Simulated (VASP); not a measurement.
# CH₂F₂, excitations by TDDFT: which settings are enough?

CH₂F₂, molecule in box, 5 atoms in the cell. PBE0, TDDFT by the Casida equation; PAW potentials F, C, H (PBE set). VASP 6.6.1.

Wanted: first excitation within 0.05 eV.

Kernel: hybrid exchange.

POSCAR:
```
H2CF2
1.0
   11.2000000000      0.0000000000      0.0000000000
    0.0000000000     11.2000000000      0.0000000000
    0.0000000000      0.0000000000     11.2000000000
F C H
2 1 2
Direct
    0.4032785707      0.5183857182      0.5630874966
    0.5964750029      0.4853142870      0.5644178582
    0.5000107100      0.4998053530      0.4933910743
    0.4863678564      0.4180196459      0.4418553573
    0.5138678600      0.5784749959      0.4372482136
```

The series start from Conduction bands in the pairs: 36; Valence bands in the pairs: 6; Vacuum around the molecule (Å): 9; Plane-wave cutoff (eV): 400. Each series keeps the choices made before it, and each single choice may use up half of a tolerance. Times cover all steps of a run.

## Conduction bands in the pairs

| Conduction bands in the pairs | First excitation (eV) |
|---|---|
| 4 | 8.680 |
| 12 | 8.617 |
| 24 | 8.610 |
| 36 | 8.607 |
| 60 | 8.604 |
| 100 (reference) | 8.600 |

## Valence bands in the pairs

| Valence bands in the pairs | First excitation (eV) | Time (s) |
|---|---|---|
| 1 | 8.620 | 182 |
| 3 | 8.620 | 182 |
| 6 (reference) | 8.617 | 182 |

## Vacuum around the molecule (Å)

| Vacuum around the molecule (Å) | First excitation (eV) |
|---|---|
| 6 | 8.230 |
| 9 (reference) | 8.620 |
| 12 | no result |

## Plane-wave cutoff (eV)

| Plane-wave cutoff (eV) | First excitation (eV) |
|---|---|
| 280 | 8.675 |
| 340 | 8.636 |
| 400 | 8.620 |
| 480 (reference) | 8.617 |

## Question

The rows run from the loosest to the tightest. For each series: choose the loosest value from which every tighter one stays within half of the tolerance.

## Answer

- Conduction bands in the pairs: 12
- Valence bands in the pairs: 1
- Vacuum around the molecule (Å): 9, the tightest run that gave a result, since the next looser one is off by more than half of the tolerance (convergence isn't shown beyond it)
- Plane-wave cutoff (eV): 340

## All choices together

| Input | First excitation (eV) |
|---|---|
| one pair of orbitals (naive) | 8.724 |
| chosen settings | 8.636 |
| reference settings throughout | 8.597 |

The chosen settings stay within the tolerance of the reference run, but the reference itself isn't shown to be converged in: Vacuum around the molecule (Å).

## The input

INCAR.step1:
```
SYSTEM = H2CF2
PREC = Accurate
ENCUT = 340
ISMEAR = 0
SIGMA = 0.02
EDIFF = 1E-5
LASPH = .TRUE.
LWAVE = .TRUE.
LCHARG = .FALSE.
NBANDS = 50
```

INCAR.step2:
```
SYSTEM = H2CF2
PREC = Accurate
ENCUT = 340
ISMEAR = 0
SIGMA = 0.02
EDIFF = 1E-7
LASPH = .TRUE.
LWAVE = .TRUE.
LCHARG = .FALSE.
LOPTICS = .TRUE.
ALGO = Normal
NBANDS = 50
NEDOS = 2000
CSHIFT = 0.1
GGA = PE
LHFCALC = .TRUE.
AEXX = 0.25
ISTART = 1
PRECFOCK = Fast
HFRCUT = -1
```

INCAR.step3:
```
SYSTEM = H2CF2
PREC = Accurate
ENCUT = 340
ISMEAR = 0
SIGMA = 0.02
EDIFF = 1E-7
LASPH = .TRUE.
LWAVE = .FALSE.
LCHARG = .FALSE.
ALGO = TDHF
NBANDS = 52
NBANDSO = 1
NBANDSV = 12
IBSE = 2
NBSEEIG = 6
LHARTREE = .TRUE.
LADDER = .TRUE.
LFXC = .TRUE.
ENCUTGW = 150
GGA = PE
LHFCALC = .TRUE.
AEXX = 0.25
ISTART = 1
PRECFOCK = Fast
HFRCUT = -1
ANTIRES = 0
OMEGAMAX = 25
CSHIFT = 0.15
NOMEGA = 1000
```

KPOINTS:
```
k-points
0
Gamma
  1 1 1
```

Commands (each step's output is kept before the next begins):
```
cat potpaw_PBE.64/F/POTCAR potpaw_PBE.64/C/POTCAR potpaw_PBE.64/H/POTCAR > POTCAR
cp INCAR.step1 INCAR
mpirun -np 4 vasp_gam > vasp.out
cp INCAR.step2 INCAR
mpirun -np 4 vasp_gam > vasp.out
cp INCAR.step3 INCAR
mpirun -np 4 vasp_gam > vasp.out
```

Limits: A small number of valence orbitals can cut through a degenerate level, and then only the energy holds.

The chosen input took VASP 6.6.1 84 s on 4 cores (Intel Xeon Platinum 8488C (Sapphire Rapids)), a shared host.
